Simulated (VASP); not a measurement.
Output of a VASP run:

**OSZICAR**
```
       N       E                     dE             d eps       ncg     rms          rms(c)
DAV:   1     0.167217545228E+03    0.16722E+03   -0.15384E+04  1694   0.223E+03
DAV:   2    -0.316630151231E+02   -0.19888E+03   -0.19650E+03  1692   0.453E+02
DAV:   3    -0.521855679739E+02   -0.20523E+02   -0.20403E+02  1902   0.152E+02
DAV:   4    -0.528824112123E+02   -0.69684E+00   -0.69570E+00  1936   0.307E+01
DAV:   5    -0.529095995703E+02   -0.27188E-01   -0.27187E-01  2292   0.557E+00    0.467E+00
DAV:   6    -0.488139555457E+02    0.40956E+01   -0.14225E+00  1858   0.220E+01    0.223E+00
DAV:   7    -0.481941826569E+02    0.61977E+00   -0.51255E-01  1756   0.876E+00    0.873E-01
DAV:   8    -0.487297324188E+02   -0.53555E+00   -0.37994E-01  1704   0.590E+00    0.407E-01
DAV:   9    -0.486601278146E+02    0.69605E-01   -0.21112E-02  1750   0.135E+00    0.274E-01
DAV:  10    -0.486583505231E+02    0.17773E-02   -0.13108E-03  1786   0.369E-01    0.257E-01
DAV:  11    -0.486615357529E+02   -0.31852E-02   -0.11251E-03  1820   0.441E-01    0.141E-01
DAV:  12    -0.486717657031E+02   -0.10230E-01   -0.47171E-03  1692   0.562E-01    0.405E-02
DAV:  13    -0.486722898538E+02   -0.52415E-03   -0.15061E-04  2304   0.121E-01    0.369E-02
DAV:  14    -0.486726095069E+02   -0.31965E-03   -0.59024E-05  1692   0.839E-02    0.206E-02
DAV:  15    -0.486726630852E+02   -0.53578E-04   -0.22327E-04  1698   0.124E-01    0.116E-02
DAV:  16    -0.486727953103E+02   -0.13223E-03   -0.43712E-05  1692   0.502E-02    0.274E-03
DAV:  17    -0.486728004245E+02   -0.51142E-05   -0.39811E-06  1756   0.196E-02    0.124E-03
DAV:  18    -0.486728010698E+02   -0.64525E-06   -0.57007E-07  1336   0.108E-02    0.784E-04
DAV:  19    -0.486728009198E+02    0.15001E-06   -0.24391E-07  1320   0.683E-03    0.893E-04
DAV:  20    -0.486728011667E+02   -0.24690E-06   -0.18476E-07  1324   0.446E-03    0.339E-04
DAV:  21    -0.486728011752E+02   -0.85465E-08   -0.39617E-09   852   0.890E-04
   1 F= -.48672801E+02 E0= -.48672851E+02  d E =0.150393E-03
```

OUTCAR:
```
------------------------ aborting loop because EDIFF is reached ----------------------------------------
  FORCE on cell =-STRESS in cart. coord.  units (eV):
  Direction    XX          YY          ZZ          XY          YZ          ZX
  --------------------------------------------------------------------------------------
  Total       -0.5506332     -0.5506332     -0.5506332      0.0000000      0.0000000     -0.0000000
  in kB      -12.2863265    -12.2863265    -12.2863265      0.0000000      0.0000000     -0.0000000
  external PRESSURE =     -12.2863265 kB  Pullay stress =       0.0000000 kB
  volume of cell :       71.80
      direct lattice vectors                 reciprocal lattice vectors
     0.000000000  3.298934108  3.298934108    -0.151564106  0.151564106  0.151564106
     3.298934108  0.000000000  3.298934108     0.151564106 -0.151564106  0.151564106
     3.298934108  3.298934108  0.000000000     0.151564106  0.151564106 -0.151564106
 POSITION                                       TOTAL-FORCE (eV/Angst)
 -----------------------------------------------------------------------------------
      0.00000      0.00000      0.00000        -0.000000     -0.000000     -0.000000
      1.64947      1.64947      1.64947         0.000000      0.000000      0.000000
 -----------------------------------------------------------------------------------
    total drift:                                0.000000      0.000000      0.000000
  FREE ENERGIE OF THE ION-ELECTRON SYSTEM (eV)
  ---------------------------------------------------
  free  energy   TOTEN  =       -48.6728011752 eV

  energy  without entropy=      -48.6729515685  energy(sigma->0) =      -48.67285131
```
(Selected blocks of OUTCAR.)

**POSCAR**
```
Sn
1
    0.0000000000     3.2989341079     3.2989341079
    3.2989341079     0.0000000000     3.2989341079
    3.2989341079     3.2989341079     0.0000000000
Sn
2
Direct
  0.0000000000   1.0000000000   0.0000000000
  0.2500000000   0.2500000000   0.2500000000
```

Task: Reconstruct the remaining input files.

Result: Several could match; the one computed here: the input of the run itself, r2SCAN+rVV10, plane waves, VASP's PBE PAW potentials (set 64).

**INCAR**
```
LMIXTAU = T
ISIF = 2   ! forces and stress, cell fixed
LUSE_VDW = T
LMAXMIX = 4   ! l cut-off of mixed one-centre charges
EDIFF = 1E-7   ! SCF stop (eV)
NELM = 100   ! most electronic steps
SYSTEM = Sn
PREC = Accurate
ENCUT = 520
ISMEAR = 1
LWAVE = F
CPARAM = 0.0093
LREAL = F   ! projection in real space or not
LASPH = T   ! aspherical one-centre terms
ALGO = Normal
BPARAM = 11.95
METAGGA = R2SCAN
SIGMA = 0.1   ! width (eV)
LCHARG = F
```

### KPOINTS
```
Automatic mesh
0
Gamma
10 10 10
0 0 0
```

POTCAR, in this order: Sn_d (PBE.64 set). Program: vasp_std.

The compound is Sn in the diamond structure, grey tin, stable below 13 °C. This cell is one point of a volume scan, at 1.03 of the reference volume.
